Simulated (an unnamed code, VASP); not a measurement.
# Cross-check of H15C8S2N3O4F2 between VASP and the unnamed code, part 2 of 2

One calculation is typed for both programs; each brings its own data sets. How far apart do they land? The cell is taken from a series of runs on this material, whose earlier steps may have relaxed, scaled, displaced or heated it; both programs get it as it stands.

VASP 6.6.1 and the unnamed code.

So far. Step 2 (VASP: single point, PBE with D3(BJ)): The run ends at a pressure of 0.27 GPa, with forces up to 6.8 eV/Å.

## 3. The unnamed code: single point, PBE with D3(BJ)

Level of this step: the unnamed code beside VASP: Kohn-Sham DFT, plane waves, PBE with D3(BJ) (unnamed code).

The unnamed code runs on its default PAW (the set named soft_2) files.

The same cell, functional, mesh and smearing now go to the unnamed code, which takes its cutoff from its data sets.

File input.yaml:

```yaml
crystal:
  lattice:
    - [13.29799, 0.0, 0.0]
    - [0.0, 13.29799, 0.0]
    - [0.0, 0.0, 13.29799]
  atoms:
    - { symbol: C, position: [0.62515, 0.13597, 0.91263] }
    - { symbol: C, position: [0.51099, 0.14623, 0.92559] }
    - { symbol: C, position: [0.45869, 0.04641, 0.96834] }
    - { symbol: C, position: [0.3482, 0.05658, 0.99822] }
    - { symbol: "N", position: [0.27019, 0.09147, 0.92964] }
    - { symbol: C, position: [0.22147, 0.01643, 0.87465] }
    - { symbol: C, position: [0.12933, 0.06176, 0.8467] }
    - { symbol: "N", position: [0.12264, 0.15718, 0.88931] }
    - { symbol: C, position: [0.049, 0.23364, 0.86051] }
    - { symbol: C, position: [0.21, 0.17179, 0.93854] }
    - { symbol: H, position: [0.65382, 0.09244, 0.97699] }
    - { symbol: H, position: [0.6382, 0.09138, 0.84043] }
    - { symbol: H, position: [0.65374, 0.21205, 0.91242] }
    - { symbol: H, position: [0.4686, 0.16553, 0.85554] }
    - { symbol: H, position: [0.49897, 0.21333, 0.97549] }
    - { symbol: H, position: [0.51008, 0.0216, 0.02797] }
    - { symbol: H, position: [0.46284, 0.98379, 0.91241] }
    - { symbol: H, position: [0.314, 0.98729, 0.0258] }
    - { symbol: H, position: [0.34313, 0.10662, 0.06373] }
    - { symbol: H, position: [0.25991, 0.9474, 0.86134] }
    - { symbol: H, position: [0.06, 0.04379, 0.81044] }
    - { symbol: H, position: [0.06561, 0.26841, 0.78602] }
    - { symbol: H, position: [0.97648, 0.19925, 0.86042] }
    - { symbol: H, position: [0.04536, 0.29573, 0.91528] }
    - { symbol: H, position: [0.23463, 0.24286, 0.97033] }
    - { symbol: C, position: [0.31046, 0.8847, 0.232] }
    - { symbol: C, position: [0.41105, 0.93269, 0.25331] }
    - { symbol: C, position: [0.50489, 0.86417, 0.25759] }
    - { symbol: C, position: [0.57558, 0.90396, 0.33525] }
    - { symbol: "N", position: [0.6236, 0.99487, 0.30462] }
    - { symbol: C, position: [0.70392, 0.00652, 0.24395] }
    - { symbol: C, position: [0.7255, 0.10888, 0.2309] }
    - { symbol: "N", position: [0.64982, 0.15919, 0.29359] }
    - { symbol: C, position: [0.64065, 0.26219, 0.29347] }
    - { symbol: C, position: [0.5945, 0.08873, 0.33595] }
    - { symbol: H, position: [0.24698, 0.94601, 0.23948] }
    - { symbol: H, position: [0.29248, 0.83577, 0.29302] }
    - { symbol: H, position: [0.30775, 0.84934, 0.15438] }
    - { symbol: H, position: [0.43005, 0.99504, 0.19224] }
    - { symbol: H, position: [0.40178, 0.99206, 0.31196] }
    - { symbol: H, position: [0.49016, 0.79441, 0.29255] }
    - { symbol: H, position: [0.5275, 0.85517, 0.17851] }
    - { symbol: H, position: [0.62381, 0.84178, 0.35459] }
    - { symbol: H, position: [0.52905, 0.92532, 0.3998] }
    - { symbol: H, position: [0.71983, 0.9365, 0.20586] }
    - { symbol: H, position: [0.77344, 0.15358, 0.18777] }
    - { symbol: H, position: [0.71162, 0.30015, 0.29403] }
    - { symbol: H, position: [0.60016, 0.28982, 0.22979] }
    - { symbol: H, position: [0.58987, 0.28834, 0.35586] }
    - { symbol: H, position: [0.53953, 0.09793, 0.3929] }
    - { symbol: C, position: [0.39196, 0.47125, 0.14636] }
    - { symbol: C, position: [0.27386, 0.46077, 0.15832] }
    - { symbol: C, position: [0.21169, 0.55446, 0.21115] }
    - { symbol: C, position: [0.11583, 0.52327, 0.2698] }
    - { symbol: "N", position: [0.05808, 0.61357, 0.31397] }
    - { symbol: C, position: [0.06573, 0.65679, 0.40841] }
    - { symbol: C, position: [0.99609, 0.72768, 0.40957] }
    - { symbol: "N", position: [0.94737, 0.73152, 0.3133] }
    - { symbol: C, position: [0.87134, 0.80074, 0.27665] }
    - { symbol: C, position: [0.98892, 0.66208, 0.26466] }
    - { symbol: H, position: [0.42694, 0.40763, 0.11264] }
    - { symbol: H, position: [0.42839, 0.47901, 0.22153] }
    - { symbol: H, position: [0.41841, 0.53622, 0.10747] }
    - { symbol: H, position: [0.26149, 0.39028, 0.19772] }
    - { symbol: H, position: [0.23539, 0.43584, 0.08747] }
    - { symbol: H, position: [0.19528, 0.60505, 0.15036] }
    - { symbol: H, position: [0.25651, 0.58702, 0.2675] }
    - { symbol: H, position: [0.13626, 0.46733, 0.3263] }
    - { symbol: H, position: [0.05738, 0.48897, 0.22461] }
    - { symbol: H, position: [0.11045, 0.63428, 0.46967] }
    - { symbol: H, position: [0.98657, 0.78647, 0.46753] }
    - { symbol: H, position: [0.90567, 0.85061, 0.22038] }
    - { symbol: H, position: [0.81277, 0.75574, 0.23643] }
    - { symbol: H, position: [0.83856, 0.83497, 0.34342] }
    - { symbol: H, position: [0.9737, 0.64379, 0.18419] }
    - { symbol: C, position: [0.62006, 0.49294, 0.72939] }
    - { symbol: C, position: [0.57526, 0.39639, 0.71724] }
    - { symbol: C, position: [0.63814, 0.30162, 0.67609] }
    - { symbol: C, position: [0.68304, 0.32627, 0.57061] }
    - { symbol: "N", position: [0.77463, 0.38594, 0.57424] }
    - { symbol: C, position: [0.82323, 0.41944, 0.48492] }
    - { symbol: C, position: [0.91929, 0.44468, 0.50895] }
    - { symbol: "N", position: [0.93536, 0.41846, 0.60769] }
    - { symbol: C, position: [0.02673, 0.42265, 0.6669] }
    - { symbol: C, position: [0.84938, 0.37587, 0.6425] }
    - { symbol: H, position: [0.5682, 0.55974, 0.75359] }
    - { symbol: H, position: [0.64735, 0.51074, 0.65123] }
    - { symbol: H, position: [0.67833, 0.47981, 0.78307] }
    - { symbol: H, position: [0.54451, 0.36684, 0.78633] }
    - { symbol: H, position: [0.50787, 0.3911, 0.66817] }
    - { symbol: H, position: [0.69964, 0.26408, 0.72083] }
    - { symbol: H, position: [0.58552, 0.23783, 0.6709] }
    - { symbol: H, position: [0.63494, 0.36103, 0.51177] }
    - { symbol: H, position: [0.70375, 0.25169, 0.53404] }
    - { symbol: H, position: [0.78031, 0.41724, 0.41177] }
    - { symbol: H, position: [0.978, 0.47539, 0.45993] }
    - { symbol: H, position: [0.07077, 0.48629, 0.64457] }
    - { symbol: H, position: [0.06789, 0.34937, 0.66613] }
    - { symbol: H, position: [0.00841, 0.44109, 0.74311] }
    - { symbol: H, position: [0.84401, 0.34043, 0.71817] }
    - { symbol: C, position: [0.28568, 0.41441, 0.83114] }
    - { symbol: C, position: [0.34901, 0.51132, 0.83914] }
    - { symbol: C, position: [0.2964, 0.58434, 0.91162] }
    - { symbol: C, position: [0.30323, 0.70324, 0.889] }
    - { symbol: "N", position: [0.25835, 0.74462, 0.79336] }
    - { symbol: C, position: [0.15767, 0.73988, 0.7766] }
    - { symbol: C, position: [0.1458, 0.77521, 0.67956] }
    - { symbol: "N", position: [0.23268, 0.81804, 0.65161] }
    - { symbol: C, position: [0.26232, 0.87438, 0.562] }
    - { symbol: C, position: [0.30434, 0.80346, 0.7232] }
    - { symbol: H, position: [0.31914, 0.35158, 0.8648] }
    - { symbol: H, position: [0.20939, 0.42658, 0.85864] }
    - { symbol: H, position: [0.2747, 0.39441, 0.75591] }
    - { symbol: H, position: [0.42049, 0.48892, 0.87026] }
    - { symbol: H, position: [0.3588, 0.5517, 0.76794] }
    - { symbol: H, position: [0.21848, 0.57085, 0.91646] }
    - { symbol: H, position: [0.32737, 0.57543, 0.98542] }
    - { symbol: H, position: [0.27182, 0.75056, 0.95039] }
    - { symbol: H, position: [0.38115, 0.73514, 0.89127] }
    - { symbol: H, position: [0.10198, 0.70489, 0.82512] }
    - { symbol: H, position: [0.07925, 0.77324, 0.63739] }
    - { symbol: H, position: [0.32869, 0.84229, 0.52738] }
    - { symbol: H, position: [0.28728, 0.94576, 0.58739] }
    - { symbol: H, position: [0.20581, 0.88104, 0.49566] }
    - { symbol: H, position: [0.38303, 0.81582, 0.70366] }
    - { symbol: C, position: [0.53082, 0.96496, 0.65377] }
    - { symbol: C, position: [0.63494, 0.93167, 0.63267] }
    - { symbol: C, position: [0.71713, 0.96895, 0.70515] }
    - { symbol: C, position: [0.81759, 0.93638, 0.67233] }
    - { symbol: "N", position: [0.84097, 0.83115, 0.68587] }
    - { symbol: C, position: [0.80776, 0.75263, 0.62856] }
    - { symbol: C, position: [0.82934, 0.66595, 0.68122] }
    - { symbol: "N", position: [0.86579, 0.7014, 0.7701] }
    - { symbol: C, position: [0.895, 0.64187, 0.85439] }
    - { symbol: C, position: [0.88584, 0.79796, 0.76595] }
    - { symbol: H, position: [0.51803, 0.97254, 0.7333] }
    - { symbol: H, position: [0.47058, 0.91169, 0.62797] }
    - { symbol: H, position: [0.51252, 0.04384, 0.62325] }
    - { symbol: H, position: [0.66382, 0.9606, 0.55612] }
    - { symbol: H, position: [0.63133, 0.85239, 0.63511] }
    - { symbol: H, position: [0.70669, 0.94314, 0.78526] }
    - { symbol: H, position: [0.72099, 0.04926, 0.71174] }
    - { symbol: H, position: [0.83517, 0.94716, 0.59325] }
    - { symbol: H, position: [0.87772, 0.97617, 0.71758] }
    - { symbol: H, position: [0.78507, 0.75813, 0.55015] }
    - { symbol: H, position: [0.80659, 0.58863, 0.67555] }
    - { symbol: H, position: [0.9097, 0.56401, 0.83451] }
    - { symbol: H, position: [0.96765, 0.66728, 0.8956] }
    - { symbol: H, position: [0.83594, 0.64197, 0.90931] }
    - { symbol: H, position: [0.93291, 0.84461, 0.81875] }
    - { symbol: "N", position: [0.29058, 0.27128, 0.45865] }
    - { symbol: S, position: [0.38589, 0.25084, 0.52058] }
    - { symbol: O, position: [0.47091, 0.31496, 0.50215] }
    - { symbol: O, position: [0.41142, 0.15232, 0.55241] }
    - { symbol: F, position: [0.33533, 0.28966, 0.62107] }
    - { symbol: S, position: [0.28302, 0.20792, 0.35997] }
    - { symbol: O, position: [0.2643, 0.10149, 0.36392] }
    - { symbol: O, position: [0.35467, 0.24394, 0.28036] }
    - { symbol: F, position: [0.18325, 0.26127, 0.31897] }
    - { symbol: "N", position: [0.96045, 0.97827, 0.06311] }
    - { symbol: S, position: [0.02047, 0.875, 0.0374] }
    - { symbol: O, position: [0.04976, 0.86196, 0.93417] }
    - { symbol: O, position: [0.98467, 0.78612, 0.08607] }
    - { symbol: F, position: [0.12231, 0.90376, 0.08381] }
    - { symbol: S, position: [0.874, 0.98734, 0.97999] }
    - { symbol: O, position: [0.80382, 0.90368, 0.9706] }
    - { symbol: O, position: [0.9144, 0.01736, 0.87991] }
    - { symbol: F, position: [0.8273, 0.09028, 0.03207] }
    - { symbol: "N", position: [0.47554, 0.55345, 0.50704] }
    - { symbol: S, position: [0.3573, 0.55315, 0.48974] }
    - { symbol: O, position: [0.31669, 0.63967, 0.43485] }
    - { symbol: O, position: [0.29173, 0.52229, 0.56871] }
    - { symbol: F, position: [0.35852, 0.46809, 0.41032] }
    - { symbol: S, position: [0.52498, 0.65873, 0.53615] }
    - { symbol: O, position: [0.63167, 0.65503, 0.53491] }
    - { symbol: O, position: [0.48778, 0.70098, 0.63298] }
    - { symbol: F, position: [0.49488, 0.74375, 0.45568] }
    - { symbol: "N", position: [0.84189, 0.31392, 0.05689] }
    - { symbol: S, position: [0.9493, 0.33918, 0.11854] }
    - { symbol: O, position: [0.92786, 0.39276, 0.21575] }
    - { symbol: O, position: [0.04228, 0.36158, 0.06343] }
    - { symbol: F, position: [0.95722, 0.22794, 0.15042] }
    - { symbol: S, position: [0.83809, 0.40926, 0.98395] }
    - { symbol: O, position: [0.8815, 0.41717, 0.88275] }
    - { symbol: O, position: [0.84332, 0.5071, 0.02996] }
    - { symbol: F, position: [0.72417, 0.3807, 0.95124] }
    - { symbol: "N", position: [0.00747, 0.13008, 0.43513] }
    - { symbol: S, position: [0.98361, 0.14556, 0.54966] }
    - { symbol: O, position: [0.88047, 0.16454, 0.5778] }
    - { symbol: O, position: [0.05733, 0.20816, 0.59908] }
    - { symbol: F, position: [0.00818, 0.02952, 0.59946] }
    - { symbol: S, position: [0.96028, 0.03624, 0.37311] }
    - { symbol: O, position: [0.85199, 0.01836, 0.39044] }
    - { symbol: O, position: [0.02367, 0.9504, 0.36913] }
    - { symbol: F, position: [0.9712, 0.07778, 0.26163] }
    - { symbol: "N", position: [0.63408, 0.53058, 0.11634] }
    - { symbol: S, position: [0.64539, 0.56047, 0.233] }
    - { symbol: O, position: [0.64285, 0.46711, 0.29331] }
    - { symbol: O, position: [0.58018, 0.64006, 0.26411] }
    - { symbol: F, position: [0.7529, 0.60316, 0.24317] }
    - { symbol: S, position: [0.62411, 0.63242, 0.04191] }
    - { symbol: O, position: [0.69211, 0.71426, 0.06949] }
    - { symbol: O, position: [0.5193, 0.63841, 0.01207] }
    - { symbol: F, position: [0.66489, 0.59225, 0.93469] }
kpoints:
  mp_grid: { grid: [1, 1, 1] }
hamiltonian:
  xc: pbe
  dispersion: d3bj
scf:
  occupations: { method: gaussian, width: 0.025 }
output:
  forces: true
  stress: true
  populations: true
  dos:
    method: { smearing: { sigma: 0.1 } }
    de: 0.1
    projected: { site_lists: { C: [C], F: [F], H: [H], "N": ["N"], O: [O] } }
  eigenvalues: true
  write_density: true
  write_potential: true
  volumetric_format: npy
```

Command:

```
dft run input.yaml --threads 4 --pin off --max-ram 8192MiB --backend cpu --events-out ev --progress --plain --runs-dir out
```

Numbers of over 12 decimals in the logs are rounded to 6 here.

Output:

```text
Engine: dft, aarch64-unknown-linux-gnu
Pseudopotentials: kind: paw
Pseudopotential: C, paw, valence charge 4, recommended cutoff 420 eV (normal), C.paw
Pseudopotential: N, paw, valence charge 5, recommended cutoff 420 eV (normal), N.paw
Pseudopotential: H, paw, valence charge 1, recommended cutoff 420 eV (normal), H.paw
Pseudopotential: S, paw, valence charge 6, recommended cutoff 420 eV (normal), S.paw
Pseudopotential: O, paw, valence charge 6, recommended cutoff 420 eV (normal), O.paw
Pseudopotential: F, paw, valence charge 7, recommended cutoff 420 eV (normal), F.paw
Functional definition: PBE
  parameter kappa = 0.804
  parameter beta = 0.066725
  exchange = pbe_x(kappa = kappa, mu = beta*pi^2/3)
  correlation = pbe_c(beta = beta)
Crystal: 204 atoms, lattice volume = 2351.571 Å³
Basis set: ecut = 420 eV, 45961 PW (Γ), exchange–correlation on 180×180×180 points (8 copies of the dense FFT grid, shifted against one another)
Bands: 540, of which v1, the nominal top of the filled ones, is band 336 counted from 1 (335 counted from 0)
Symmetry: 1 space group operations
Space group: P1 (ITA 1), of the structure as read, at distance tolerance 1.3e-4 Å
k-points: 1
Non-local potential: C, projectors of the file, l = 0: 2, l = 1: 2, l = 2: 1
Non-local potential: N, projectors of the file, l = 0: 2, l = 1: 2, l = 2: 1
Non-local potential: H, projectors of the file, l = 0: 2, l = 1: 1
Non-local potential: S, projectors of the file, l = 0: 2, l = 1: 2, l = 2: 2
Non-local potential: O, projectors of the file, l = 0: 2, l = 1: 2, l = 2: 1
Non-local potential: F, projectors of the file, l = 0: 2, l = 1: 2, l = 2: 1
PAW form: soft (Blöchl's): semilocal exchange-correlation on the pseudo side does not see the compensation charge
PAW one-centre angular grid: C, 110 points (default); XC on 64 Gauss nodes
PAW one-centre angular grid: N, 110 points (default); XC on 64 Gauss nodes
PAW one-centre angular grid: H, 110 points (default); XC on 64 Gauss nodes
PAW one-centre angular grid: S, 110 points (default); XC on 64 Gauss nodes
PAW one-centre angular grid: O, 110 points (default); XC on 64 Gauss nodes
PAW one-centre angular grid: F, 110 points (default); XC on 64 Gauss nodes
Initial density: superposition of atomic densities (neutral atoms: chi_scale 0, normalization atom), corrected by the library's trained network
Initial wavefunctions: pseudopotential atomic-orbital guess
Functional: x = pbe(κ = 0.804, μ = 0.219515), c = pbe(β = 0.066725)
SCF iter   1: F=—  HF=-54519.305696 eV  |F-HF|=—  |Δ(HF+E_count)|=         —  Δρ=6.05e-3  dr2=1.97e0  ethr=1.77e-3  ⟨swp⟩=6.0  Hψ=2615  notcnv=0  defer=60
preconditioner: auto → Resta (q_TF=auto, 2.214 Å⁻¹)  ε∞=2.5  [insulator: Δε(μ)=3.622 eV  Ē_g=15.760 eV  σ=0.025 eV  W_gap=1.00  n_scr=436 (ndim 8)  ℏωp=19.5 eV  f_vac=0.263  D(μ)=0.00/eV (n_scr^D=0)  ε∞_Penn≈2.5]
SCF iter   2: F=—  HF=-54518.727729 eV  |F-HF|=—  |Δ(HF+E_count)|=   5.78e-1  Δρ=3.12e-3  dr2=4.67e-1  ethr=2.93e-4  ⟨swp⟩=3.0  Hψ=942  notcnv=0  defer=199
SCF iter   3: F=—  HF=-54518.621232 eV  |F-HF|=—  |Δ(HF+E_count)|=   1.06e-1  Δρ=1.92e-3  dr2=1.34e-1  ethr=6.94e-5  ⟨swp⟩=3.0  Hψ=671  notcnv=0  defer=199
SCF iter   4: F=—  HF=-54518.584863 eV  |F-HF|=—  |Δ(HF+E_count)|=   3.64e-2  Δρ=8.42e-4  dr2=2.04e-2  ethr=2.00e-5  ⟨swp⟩=2.0  Hψ=949  notcnv=0  defer=200
SCF iter   5: F=—  HF=-54518.580835 eV  |F-HF|=—  |Δ(HF+E_count)|=   4.03e-3  Δρ=3.96e-4  dr2=3.66e-3  ethr=3.03e-6  ⟨swp⟩=2.0  Hψ=664  notcnv=0  defer=200
SCF iter   6: F=—  HF=-54518.580543 eV  |F-HF|=—  |Δ(HF+E_count)|=   2.93e-4  Δρ=1.60e-4  dr2=6.49e-4  ethr=5.45e-7  ⟨swp⟩=2.0  Hψ=664  notcnv=0  defer=200
SCF iter   7: F=—  HF=-54518.580527 eV  |F-HF|=—  |Δ(HF+E_count)|=   1.55e-5  Δρ=5.37e-5  dr2=6.83e-5  ethr=9.66e-8  ⟨swp⟩=2.0  Hψ=662  notcnv=0  defer=200
SCF iter   8: F=—  HF=-54518.580913 eV  |F-HF|=—  |Δ(HF+E_count)|=   3.86e-4  Δρ=3.00e-5  dr2=1.97e-5  ethr=1.02e-8  ⟨swp⟩=2.0  Hψ=664  notcnv=0  defer=200
SCF iter   9: F=—  HF=-54518.580913 eV  |F-HF|=—  |Δ(HF+E_count)|=   4.76e-9  Δρ=9.06e-6  dr2=2.10e-6  ethr=2.94e-9  ⟨swp⟩=2.0  Hψ=664  notcnv=0  defer=200
SCF iter  10: F=—  HF=-54518.580913 eV  |F-HF|=—  |Δ(HF+E_count)|=   1.65e-7  Δρ=3.79e-6  dr2=3.65e-7  ethr=3.13e-10  ⟨swp⟩=2.0  Hψ=664  notcnv=0  defer=200
SCF iter  11: F=-54518.580914 eV  HF=-54518.580914 eV  |F-HF|=4.95e-9  |Δ(HF+E_count)|=   1.52e-8  Δρ=1.49e-6  dr2=5.70e-8  ethr=1.49e-11  ⟨swp⟩=20.0  Hψ=4850  notcnv=0
SCF 1 converged in 11 iterations: F = -54518.580914 eV  dr2 = 5.70e-8
  greatest PAW one-centre occupation: 0.938 electrons in one spin orbital (limit 2), on the F atom at site 181 (counted from 0), in its partial waves of l = 0
[...]
--- Löwdin populations: 204 sites ---
  site symbol       q [e]
     0      C      4.4352
     1      C      4.2609
     2      C      4.2745
     3      C      4.1822
     4      N      4.9542
     5      C      4.0743
     6      C      4.0281
     7      N      4.9328
     8      C      4.3501
     9      C      3.9133
    10      H      0.8158
    11      H      0.8431
    12      H      0.7874
    13      H      0.8295
    14      H      0.8243
    15      H      0.7966
    16      H      0.8322
    17      H      0.7884
    18      H      0.7750
    19      H      0.7758
    20      H      0.7517
    21      H      0.7983
    22      H      0.7536
    23      H      0.7677
[...]
196      S      3.5909
   197      O      6.7449
   198      O      6.7450
   199      F      7.3962
   200      S      3.6721
   201      O      6.6948
   202      O      6.7174
   203      F      7.4087
  spilling = 0.016816 (of n_electrons = 672.000000)
```

Wall time 52 s (4 threads of Arm Neoverse V2, shared host); peak memory 3.5 GiB.

## 4. Side by side

Known differences besides the potentials themselves: the cutoff is 420 eV in the unnamed code and 600 eV in VASP (PREC = Accurate, projectors in real space). Total energies have different zeros and are not compared.

Both answers:

```
              quantity  unnamed  VASP  difference
        pressure (GPa)    0.65   0.27       +0.39
gap on the k mesh (eV)   2.680  2.721      -0.041
```

Forces on 10 of the 204 atoms, those with the largest forces and the largest differences (eV/Å; atoms numbered as in POSCAR):

```
atom         unnamed x, y, z            VASP x, y, z
 C14   -3.352, -1.588, 2.253   -3.301, -1.559, 2.215
 C24   0.339, -3.215, -5.882   0.330, -3.262, -5.991
 C26  -2.240, -4.649, -0.357  -2.241, -4.672, -0.365
 N52   2.661, -3.726, -1.945   2.665, -3.693, -1.947
 N54    -0.312, 2.416, 3.888    -0.376, 2.487, 3.896
S158    1.440, 1.657, -4.336    1.547, 1.446, -4.206
S162    -1.163, 0.245, 3.359    -0.827, 0.111, 3.507
S167  -2.392, -3.241, -0.490  -2.671, -3.173, -0.410
O170   0.382, -2.786, -0.473   0.278, -2.406, -0.581
O179   1.498, -0.527, -1.086   1.102, -0.516, -1.089
```

The forces differ by 71 meV/Å r.m.s., which is 6.5 % of the r.m.s. force of 1.091 eV/Å (both taken over all components). A gap on the mesh is an upper bound, since the band edges may lie between its points.

## 5. Summary of results

```yaml
r_m_s_force_difference_single_point_pbe_with_d3_bj: 6.5 % of the r.m.s. force
difference_in_gap_on_the_k_mesh_single_point_pbe_with_d3_bj: -0.041 eV
```

What this shows: The r.m.s. force difference is 6.5 % of the r.m.s. force (single point, PBE with D3(BJ)), beyond the 3 % picked in this series as the mark of a large difference. What causes the difference of the single point, PBE with D3(BJ) pair stays open here. Such differences can come from data sets, numerical settings and the points named under the comparisons, not from the functional's error against experiment.

[Lines on the potential files, build, host, timing and source positions are cut from VASP's logs without a mark.]

[Logs are printed without paths, hosts, clocks, repeated set-up lines and the standing remarks that a program may print on its own settings, such as how far it seeks lower states.]

[Hosts, paths, dates, database ids (printed as entryN), source tags and the programs' standing remarks are cut or masked in the printed files.]

[VASP runs that did not converge can be left out without a line of their own.]
